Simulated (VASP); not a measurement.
Calculation: PBEsol GGA, VASP's PBE PAW potentials (set 64) (plane waves; VASP).

Input for VASP

### KPOINTS
```
Automatic mesh
0
Gamma
6 5 5
0 0 0
```

POSCAR:
```
TlF
1
    5.0615495867    -0.0000000000     0.0000000000
    0.0000000000     5.4236652720     0.0000000000
    0.0000000000     0.0000000000     6.0608682407
Tl F
4 4
Direct
  0.2500000000   0.5110658079   0.2583243106
  0.7500000000   0.9889341921   0.2583243106
  0.2500000000   0.0110658079   0.7416756894
  0.7500000000   0.4889341921   0.7416756894
  0.2500000000   0.5631843161   0.8581184052
  0.7500000000   0.9368156839   0.8581184052
  0.2500000000   0.0631843161   0.1418815948
  0.7500000000   0.4368156839   0.1418815948
```

INCAR:
```
# general
SYSTEM  = TlF
PREC    = Accurate
ENCUT   = 520
LREAL   = .FALSE.
LASPH   = .TRUE.   # aspherical one-centre terms
NBANDS  = 144

# electronic loop
EDIFF   = 1E-7
NELM    = 100
ALGO    = Normal   # blocked Davidson
LMAXMIX = 4   # l cut-off of mixed one-centre charges

# smearing
ISMEAR  = 0
SIGMA   = 0.01   # width (eV)

# functional
GGA     = PS

# output
LWAVE   = .FALSE.
LCHARG  = .FALSE.
NEDOS   = 1001   # DOS grid

# other
LOPTICS = .TRUE.
CSHIFT  = 0.1
```

POTCAR, in this order: Tl_d F (PBE.64 set). Program: vasp_std.

What VASP printed:

File OSZICAR:
```
       N       E                     dE             d eps       ncg     rms          rms(c)
DAV:   1     0.686162318395E+03    0.68616E+03   -0.32588E+04 10368   0.532E+02
DAV:   2     0.114542651429E+02   -0.67471E+03   -0.61359E+03 11728   0.199E+02
DAV:   3    -0.352221577542E+02   -0.46676E+02   -0.45895E+02 12208   0.487E+01
DAV:   4    -0.355363036371E+02   -0.31415E+00   -0.31399E+00 11808   0.378E+00
DAV:   5    -0.355394626078E+02   -0.31590E-02   -0.31588E-02 12000   0.376E-01    0.116E+01
DAV:   6    -0.318434296224E+02    0.36960E+01   -0.23615E+00 12176   0.863E+00    0.725E+00
DAV:   7    -0.317458617522E+02    0.97568E-01   -0.72981E-01 11856   0.155E+00    0.391E+00
DAV:   8    -0.316569036326E+02    0.88958E-01   -0.21504E-01 11568   0.104E+00    0.552E-01
DAV:   9    -0.316563872114E+02    0.51642E-03   -0.52211E-03 12432   0.196E-01    0.240E-01
DAV:  10    -0.316570652079E+02   -0.67800E-03   -0.19728E-03 11624   0.110E-01    0.617E-02
DAV:  11    -0.316570378323E+02    0.27376E-04   -0.95577E-05 11216   0.494E-02    0.402E-02
DAV:  12    -0.316570301069E+02    0.77253E-05   -0.21941E-05 11424   0.232E-02    0.127E-02
DAV:  13    -0.316570255403E+02    0.45667E-05   -0.72932E-06 11496   0.882E-03    0.428E-03
DAV:  14    -0.316570253176E+02    0.22266E-06   -0.10858E-06 12168   0.187E-03    0.114E-03
DAV:  15    -0.316570252302E+02    0.87428E-07   -0.77225E-08 10320   0.701E-04
   1 F= -.31657025E+02 E0= -.31657025E+02  d E =-.236102E-19
 imaginary and real dielectric function
```

OUTCAR:
```
------------------------ aborting loop because EDIFF is reached ----------------------------------------
  FORCE on cell =-STRESS in cart. coord.  units (eV):
  Direction    XX          YY          ZZ          XY          YZ          ZX
  --------------------------------------------------------------------------------------
  Total        0.1057393     -0.0773377     -0.0111786      0.0000000      0.0000000      0.0000000
  in kB        1.0182065     -0.7447155     -0.1076429      0.0000000      0.0000000      0.0000000
  external PRESSURE =       0.0552827 kB  Pullay stress =       0.0000000 kB
  volume of cell :      166.38
      direct lattice vectors                 reciprocal lattice vectors
     5.061549587  0.000000000  0.000000000     0.197567955  0.000000000  0.000000000
     0.000000000  5.423665272  0.000000000     0.000000000  0.184377160  0.000000000
     0.000000000  0.000000000  6.060868241     0.000000000  0.000000000  0.164992862
 POSITION                                       TOTAL-FORCE (eV/Angst)
 -----------------------------------------------------------------------------------
      1.26539      2.77185      1.56567        -0.000000      0.000657      0.019834
      3.79616      5.36365      1.56567         0.000000     -0.000657      0.019834
      1.26539      0.06002      4.49520        -0.000000      0.000657     -0.019834
      3.79616      2.65182      4.49520         0.000000     -0.000657     -0.019834
      1.26539      3.05452      5.20094         0.000000      0.015701     -0.006091
      3.79616      5.08097      5.20094        -0.000000     -0.015701     -0.006091
      1.26539      0.34269      0.85993         0.000000      0.015701      0.006091
      3.79616      2.36914      0.85993         0.000000     -0.015701      0.006091
 -----------------------------------------------------------------------------------
    total drift:                                0.000000     -0.000000     -0.000000
  FREE ENERGIE OF THE ION-ELECTRON SYSTEM (eV)
  ---------------------------------------------------
  free  energy   TOTEN  =       -31.6570252302 eV

  energy  without entropy=      -31.6570252302  energy(sigma->0) =      -31.65702523

 plasma frequency squared (from intraband transitions) (eV^2)
  --------------------------------------------------------------------------------------
       0.000       0.000       0.000
       0.000       0.000       0.000
       0.000       0.000       0.000

 plasma frequency squared (from interband transitions, int dw w eps(2)(w)) (eV^2)
  --------------------------------------------------------------------------------------
     483.715       0.000       0.000      -0.000       0.000       0.000
       0.000       0.000     487.134       0.000       0.000       0.000
       0.000       0.000       0.000       0.000     486.842       0.000
```
(Selected blocks of OUTCAR.)

The compound is TlF in the sg57 structure. It was relaxed first.
